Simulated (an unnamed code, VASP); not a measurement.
Na4Bi: VASP beside the unnamed code

```xyz
5
Lattice="-3.2868 3.2868 3.2868 3.2868 -3.2868 3.2868 3.2868 3.2868 -3.2868" Properties=species:S:1:pos:R:3 pbc="T T T"
Na    1.1491    1.1491    1.1491
Na   -2.1377    2.1377    2.1377
Na    2.1377    2.1377   -2.1377
Na    2.1377   -2.1377    2.1377
Bi    0.0000    0.0000    0.0000
```

Change from the starting cell: species swapped into the GeF4 type (I-43m, No. 217).

Alike in both runs: task relaxation of cell and atoms; functional PBE; k mesh 4 × 4 × 4; occupations gaussian, width 0.1 eV; no spin polarisation.

```csv
,VASP,unnamed code
version,VASP 6.6.1,unnamed code
potentials or method,"VASP PAW PBE potentials, release 64 (Na_pv, Bi_d)","scalar-relativistic, plane waves, PAW"
plane-wave cutoff (eV),600,420
valence electrons in the cell,43,51
```

The unnamed code gave:

* gap on the k mesh at the Fermi level, each at its own relaxed structure (eV): none
* relaxed volume (Å³/atom): 40.44
* relaxed cell length with the largest relative difference (Å): 6.404
* energy change over the relaxation (meV/atom): -3131

Question: Which values does VASP return?

Answer: gap on the k mesh at the Fermi level, each at its own relaxed structure (eV): none; relaxed volume (Å³/atom): 40.50; relaxed cell length with the largest relative difference (Å): 6.407; energy change over the relaxation (meV/atom): -3176.

A gap of «none» marks a metal or a gap that the smearing closes. The two sets of potentials don't hold the same shells in valence.

Caveats: the volume moved by over 15 % (VASP); spin-orbit coupling is left out, which moves the levels of the heavy elements.

How long it took:

- unnamed code: 16 s of wall time on 1 thread of an Intel Xeon 6975P-C (Granite Rapids), started by `dft run input.yaml --threads 1 --pin off --max-ram 2048MiB --backend cpu --events-out ev --progress --plain --runs-dir out`.

Each run was timed once on a host shared with other jobs, which can slow it. The unnamed code's time covers its whole relaxation, of 9 steps. The unnamed code was a development build. These times show the scale of the cost.
